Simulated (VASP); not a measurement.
# LaAs in VASP: how settings move the LDA relaxation, part 2 of 3

The system is LaAs in the zincblende structure, a generated structure that needn't be the ground state.

VASP 6.6.1, plane waves, PAW; reference level LDA. The steps go on from the part before.

### Step 4. Variant 3

Contents of INCAR:

```
ENCUT = 600.000000
EDIFF = 1.00e-07
EDIFFG = -5.00e-03
GGA = CA
PREC = Accurate
ISIF = 3
NBANDS = 15
NSW = 40
LASPH = .TRUE.
LCHARG = .FALSE.
LWAVE = .FALSE.
LREAL = .FALSE.
IBRION = 3
POTIM = 0.1
SMASS = 0.4
ISMEAR = -5
SIGMA = 0.5
NELM = 76
```

Contents of KPOINTS:

```
KPOINTS created by Atomic Simulation Environment
0
Gamma
6 6 6
0 0 0
```

Contents of POSCAR:

```
La As
 1.0000000000000000
     0.0000000000000000    3.4041788220137272    3.4041788220137272
     3.4041788220137272    0.0000000000000000    3.4041788220137272
     3.4041788220137272    3.4041788220137272   -0.0000000000000000
 La  As
   1   1
Cartesian
 -0.0000000000000000 -0.0000000000000000 -0.0000000000000000
  1.7020894110068634  1.7020894110068634  1.7020894110068634
```

Launch:

```sh
$ mpirun -np 1 vasp_std
```

Standard output, without the iteration lines:

```text
POSCAR found type information on POSCAR LaAs
 POSCAR found :  2 types and       2 ions
 LDA part: xc-table for (Slater(with rela. corr.)+CA(PZ))
 , standard interpolation
 POSCAR, INCAR and KPOINTS ok, starting setup
 FFT: planning ... GRIDC
 FFT: planning ... GRID_SOFT
 FFT: planning ... GRID
 WAVECAR not read
 entering main loop
damped:  g(F)=  0.266E-50 g(S)=  0.252E-01 dE (1.order)=-0.420E-01
 bond charge predicted
damped:  g(F)=  0.430E-49 g(S)=  0.665E-02 dE (1.order)=-0.255E-01
 bond charge predicted
damped:  g(F)=  0.148E-50 g(S)=  0.255E-03 dE (1.order)= 0.290E-02
 bond charge predicted
damped:  g(F)=  0.249E-49 g(S)=  0.574E-02 dE (1.order)=-0.394E-03
 bond charge predicted
damped:  g(F)=  0.130E-50 g(S)=  0.544E-02 dE (1.order)=-0.933E-02
 bond charge predicted
damped:  g(F)=  0.771E-50 g(S)=  0.105E-02 dE (1.order)=-0.448E-02
 bond charge predicted
damped:  g(F)=  0.398E-49 g(S)=  0.138E-03 dE (1.order)= 0.853E-03
 bond charge predicted
damped:  g(F)=  0.689E-50 g(S)=  0.118E-02 dE (1.order)=-0.306E-03
 bond charge predicted
damped:  g(F)=  0.151E-49 g(S)=  0.989E-03 dE (1.order)=-0.184E-02
 bond charge predicted
damped:  g(F)=  0.342E-50 g(S)=  0.178E-03 dE (1.order)=-0.815E-03
 bond charge predicted
damped:  g(F)=  0.329E-52 g(S)=  0.367E-04 dE (1.order)= 0.186E-03
 bond charge predicted
damped:  g(F)=  0.800E-51 g(S)=  0.252E-03 dE (1.order)=-0.961E-04
 bond charge predicted
damped:  g(F)=  0.535E-50 g(S)=  0.187E-03 dE (1.order)=-0.368E-03
 bond charge predicted
damped:  g(F)=  0.281E-50 g(S)=  0.290E-04 dE (1.order)=-0.145E-03
 bond charge predicted
damped:  g(F)=  0.162E-50 g(S)=  0.984E-05 dE (1.order)= 0.398E-04
 bond charge predicted
damped:  g(F)=  0.130E-49 g(S)=  0.503E-04 dE (1.order)=-0.239E-04
 bond charge predicted
damped:  g(F)=  0.412E-50 g(S)=  0.397E-04 dE (1.order)=-0.802E-04
 bond charge predicted
damped:  g(F)=  0.140E-50 g(S)=  0.295E-05 dE (1.order)=-0.195E-04
 bond charge predicted
damped:  g(F)=  0.519E-50 g(S)=  0.354E-05 dE (1.order)= 0.834E-05
 bond charge predicted
damped:  g(F)=  0.186E-49 g(S)=  0.953E-05 dE (1.order)=-0.676E-05
 bond charge predicted
damped:  g(F)=  0.231E-50 g(S)=  0.543E-05 dE (1.order)=-0.124E-04
 bond charge predicted
damped:  g(F)=  0.287E-50 g(S)=  0.124E-06 dE (1.order)=-0.146E-05
 reached required accuracy - stopping structural energy minimisation
```

OSZICAR:

```text
N       E                     dE             d eps       ncg     rms          rms(c)
DAV:   1     0.145075222745E+03    0.14508E+03   -0.58936E+03   480   0.131E+03
DAV:   2     0.609734769158E+01   -0.13898E+03   -0.12563E+03   615   0.187E+02
DAV:   3    -0.125958651083E+02   -0.18693E+02   -0.18207E+02   632   0.115E+02
DAV:   4    -0.135966445140E+02   -0.10008E+01   -0.99590E+00   893   0.195E+01
DAV:   5    -0.136309754451E+02   -0.34331E-01   -0.34311E-01   624   0.369E+00    0.390E+00
DAV:   6    -0.129210665690E+02    0.70991E+00   -0.20835E+00   741   0.546E+00    0.212E+00
DAV:   7    -0.128276671741E+02    0.93399E-01   -0.28101E-01   872   0.256E+00    0.962E-01
DAV:   8    -0.128192408152E+02    0.84264E-02   -0.34495E-02   890   0.161E+00    0.239E-01
DAV:   9    -0.128190740611E+02    0.16675E-03   -0.10496E-02   936   0.946E-01    0.109E-01
DAV:  10    -0.128188306756E+02    0.24339E-03   -0.23693E-03   686   0.278E-01    0.568E-02
DAV:  11    -0.128188888495E+02   -0.58174E-04   -0.12735E-04   809   0.740E-02    0.104E-02
DAV:  12    -0.128188848151E+02    0.40344E-05   -0.29500E-05   856   0.541E-02    0.499E-03
DAV:  13    -0.128188855050E+02   -0.68985E-06   -0.22372E-06   690   0.104E-02    0.168E-03
DAV:  14    -0.128188854296E+02    0.75343E-07   -0.41385E-07   762   0.342E-03
   1 F= -.12818885E+02 E0= -.12818885E+02  d E =-.128189E+02
       N       E                     dE             d eps       ncg     rms          rms(c)
DAV:   1    -0.129372802210E+02   -0.11839E+00   -0.23414E+00   690   0.141E+01    0.137E+00
DAV:   2    -0.128681935742E+02    0.69087E-01   -0.17934E-01   842   0.523E+00    0.622E-01
DAV:   3    -0.128512353886E+02    0.16958E-01   -0.91138E-02   825   0.297E+00    0.190E-01
DAV:   4    -0.128509153566E+02    0.32003E-03   -0.65966E-03   802   0.762E-01    0.124E-01
DAV:   5    -0.128509507598E+02   -0.35403E-04   -0.39432E-04   880   0.164E-01    0.916E-02
DAV:   6    -0.128509881287E+02   -0.37369E-04   -0.42476E-04   929   0.211E-01    0.162E-02
DAV:   7    -0.128509852831E+02    0.28456E-05   -0.37356E-05   806   0.633E-02    0.521E-03
DAV:   8    -0.128509857075E+02   -0.42432E-06   -0.20104E-06   876   0.105E-02    0.342E-03
DAV:   9    -0.128509851607E+02    0.54679E-06   -0.22895E-06   805   0.164E-02    0.599E-04
DAV:  10    -0.128509851648E+02   -0.40800E-08   -0.64153E-08   464   0.210E-03
   2 F= -.12850985E+02 E0= -.12850985E+02  d E =-.320997E-01
[... 11 lines left out ...]
   3 F= -.12861473E+02 E0= -.12861473E+02  d E =-.104882E-01
[... 11 lines left out ...]
   4 F= -.12853152E+02 E0= -.12853152E+02  d E =0.832157E-02
[... 6 lines left out ...]
   5 F= -.12853540E+02 E0= -.12853540E+02  d E =-.388590E-03
[... 9 lines left out ...]
   6 F= -.12860240E+02 E0= -.12860240E+02  d E =-.669921E-02
[... 9 lines left out ...]
   7 F= -.12861656E+02 E0= -.12861656E+02  d E =-.141663E-02
[... 9 lines left out ...]
   8 F= -.12859986E+02 E0= -.12859986E+02  d E =0.167043E-02
[... 7 lines left out ...]
   9 F= -.12860279E+02 E0= -.12860279E+02  d E =-.292994E-03
[... 9 lines left out ...]
  10 F= -.12861591E+02 E0= -.12861591E+02  d E =-.131234E-02
[... 9 lines left out ...]
  11 F= -.12861814E+02 E0= -.12861814E+02  d E =-.222921E-03
[... 9 lines left out ...]
  12 F= -.12861478E+02 E0= -.12861478E+02  d E =0.336440E-03
[... 6 lines left out ...]
  13 F= -.12861568E+02 E0= -.12861568E+02  d E =-.902096E-04
[... 8 lines left out ...]
  14 F= -.12861827E+02 E0= -.12861827E+02  d E =-.258915E-03
[... 8 lines left out ...]
  15 F= -.12861856E+02 E0= -.12861856E+02  d E =-.293677E-04
[... 7 lines left out ...]
  16 F= -.12861790E+02 E0= -.12861790E+02  d E =0.656694E-04
[... 5 lines left out ...]
  17 F= -.12861813E+02 E0= -.12861813E+02  d E =-.223569E-04
[... 7 lines left out ...]
  18 F= -.12861865E+02 E0= -.12861865E+02  d E =-.523359E-04
[... 7 lines left out ...]
  19 F= -.12861868E+02 E0= -.12861868E+02  d E =-.319156E-05
[... 6 lines left out ...]
  20 F= -.12861858E+02 E0= -.12861858E+02  d E =0.989898E-05
[... 5 lines left out ...]
  21 F= -.12861864E+02 E0= -.12861864E+02  d E =-.564638E-05
       N       E                     dE             d eps       ncg     rms          rms(c)
DAV:   1    -0.128619055936E+02   -0.41530E-04   -0.91386E-04   683   0.277E-01    0.278E-02
DAV:   2    -0.128618777506E+02    0.27843E-04   -0.78157E-05   851   0.119E-01    0.117E-02
DAV:   3    -0.128618714418E+02    0.63088E-05   -0.26915E-05   832   0.508E-02    0.279E-03
DAV:   4    -0.128618714388E+02    0.30191E-08   -0.20069E-06   830   0.130E-02    0.166E-03
DAV:   5    -0.128618714838E+02   -0.45006E-07   -0.19701E-07   535   0.396E-03
  22 F= -.12861871E+02 E0= -.12861871E+02  d E =-.742493E-05
```

Parts of OUTCAR:

```text
k-points           NKPTS =     16   k-points in BZ     NKDIM =     16   number of bands    NBANDS=     15

   NELECT =      16.0000    total number of electrons

   dimension x,y,z NGX =    40 NGY =   40 NGZ =   40
   dimension x,y,z NGXF=    80 NGYF=   80 NGZF=   80

  energy-cutoff  :      600.00
  volume of cell :       74.01
      direct lattice vectors                 reciprocal lattice vectors
     0.000000000  3.332299575  3.332299575    -0.150046534  0.150046534  0.150046534
     3.332299575 -0.000000000  3.332299575     0.150046534 -0.150046534  0.150046534
     3.332299575  3.332299575 -0.000000000     0.150046534  0.150046534 -0.150046534

 k-points in reciprocal lattice and weights: KPOINTS created by Atomic Simulation Env
   0.00000000  0.00000000  0.00000000       0.005
   0.16666667  0.00000000  0.00000000       0.037
   0.33333333  0.00000000  0.00000000       0.037
   0.50000000  0.00000000  0.00000000       0.019
   0.16666667  0.16666667  0.00000000       0.028
   0.33333333  0.16666667  0.00000000       0.111
   0.50000000  0.16666667  0.00000000       0.111
  -0.33333333  0.16666667  0.00000000       0.111
[... 8 more k-points ...]

 E-fermi :   3.5409

 k-point     1 :       0.0000    0.0000    0.0000
  band No.  band energies     occupation
      1     -28.3287      2.00000
      2     -12.0416      2.00000
      3     -12.0416      2.00000
      4     -12.0416      2.00000
      5      -5.6708      2.00000
      6       2.2148      2.00000
      7       2.2148      2.00000
      8       2.2148      2.00000
      9       4.9158      0.00000
     10       6.0898      0.00000
     11       6.0898      0.00000
     12       6.0898      0.00000
     13       6.2600      0.00000
     14       6.2600      0.00000
     15       6.2600      0.00000

 k-point     2 :       0.1667    0.0000    0.0000
  band No.  band energies     occupation
      1     -28.3247      2.00000
      2     -12.1334      2.00000
      3     -12.0515      2.00000
      4     -12.0515      2.00000
      5      -5.5121      2.00000
      6       2.0201      2.00000
      7       2.3318      2.00000
      8       2.3318      2.00000
      9       5.3872      0.00000
     10       5.9871      0.00000
     11       5.9871      0.00000
     12       6.0690      0.00000
     13       6.2096      0.00000
     14       6.2096      0.00000
     15       6.2617      0.00000

 k-point     3 :       0.3333    0.0000    0.0000
  band No.  band energies     occupation
      1     -28.3166      2.00000
      2     -12.3058      2.00000
      3     -12.0712      2.00000
      4     -12.0712      2.00000
      5      -5.2235      2.00000
      6       2.0434      2.00000
      7       2.5368      2.00000
      8       2.5368      2.00000
      9       5.7172      0.00000
     10       5.9232      0.00000
     11       5.9232      0.00000
     12       6.0379      0.00000
     13       6.2080      0.00000
     14       6.2080      0.00000
     15       6.2650      0.00000

[... the tables of k-points 4 to 16 left out ...]

  Total        0.0029231      0.0029231      0.0029231      0.0000000     -0.0000000     -0.0000000
  in kB        0.0632844      0.0632844      0.0632844      0.0000000     -0.0000000     -0.0000000
  external PRESSURE =       0.0632844 kB  Pullay stress =       0.0000000 kB

 POSITION                                       TOTAL-FORCE (eV/Angst)
 -----------------------------------------------------------------------------------
      0.00000      0.00000      0.00000        -0.000000      0.000000     -0.000000
      1.66615      1.66615      1.66615         0.000000     -0.000000      0.000000
 -----------------------------------------------------------------------------------
    total drift:                               -0.000000     -0.000000     -0.000000

  FREE ENERGIE OF THE ION-ELECTRON SYSTEM (eV)
  ---------------------------------------------------
  free  energy   TOTEN  =       -12.8618714838 eV

  energy  without entropy=      -12.8618714838  energy(sigma->0) =      -12.86187148
```

CONTCAR

```
La As
   1.00000000000000
     0.0000000000000000    3.3322995747840682    3.3322995747840682
     3.3322995747840682   -0.0000000000000000    3.3322995747840682
     3.3322995747840682    3.3322995747840682   -0.0000000000000000
  La              As
     1     1
Direct
     0.0000000000000000    0.0000000000000000    0.0000000000000000
     0.2500000000000000    0.2500000000000000    0.2500000000000000

  0.00000000E+00  0.00000000E+00  0.00000000E+00
  0.00000000E+00  0.00000000E+00  0.00000000E+00
```

It took 7.8 min on 1 MPI rank of Intel Xeon Platinum 8488C, shared host; peak memory 0.23 GiB.

The steps:

| step | energy change (meV/atom) | largest force (eV/Å) | pressure (GPa) | volume (Å³/atom) |
| --- | --- | --- | --- | --- |
| 1 | 0.0 | 0.0000 | -2.68 | 39.449 |
| 2 | -16.0 | 0.0000 | -1.42 | 38.206 |
| 3 | -21.3 | 0.0000 | 0.29 | 36.788 |
| 4 | -17.1 | 0.0000 | 1.40 | 35.990 |
| 5 | -17.3 | 0.0000 | 1.36 | 36.013 |
| 6 | -20.7 | 0.0000 | 0.59 | 36.563 |
| 7 | -21.4 | 0.0000 | -0.21 | 37.175 |
| 8 | -20.6 | 0.0000 | -0.61 | 37.501 |
| 9 | -20.7 | 0.0000 | -0.56 | 37.460 |
| 10 | -21.4 | 0.0000 | -0.24 | 37.198 |
| 11 | -21.5 | 0.0000 | 0.11 | 36.925 |
| 12 | -21.3 | 0.0000 | 0.29 | 36.789 |
| 13 | -21.3 | 0.0000 | 0.25 | 36.816 |
| 14 | -21.5 | 0.0000 | 0.10 | 36.935 |
| 15 | -21.5 | 0.0000 | -0.06 | 37.055 |
| 16 | -21.5 | 0.0000 | -0.13 | 37.111 |
| 17 | -21.5 | 0.0000 | -0.11 | 37.096 |
| 18 | -21.5 | 0.0000 | -0.03 | 37.039 |
| 19 | -21.5 | 0.0000 | 0.03 | 36.989 |
| 20 | -21.5 | 0.0000 | 0.06 | 36.969 |
| 21 | -21.5 | 0.0000 | 0.04 | 36.979 |
| 22 | -21.5 | 0.0000 | 0.01 | 37.003 |

Changed: IBRION = 3, POTIM = 0.1, SMASS = 0.4, ISMEAR = -5, SIGMA = 0.5, NELM = 76. The run ends normally. Against the reference the energy moves by -0.1 meV/atom.

[end of part 2 of 3]
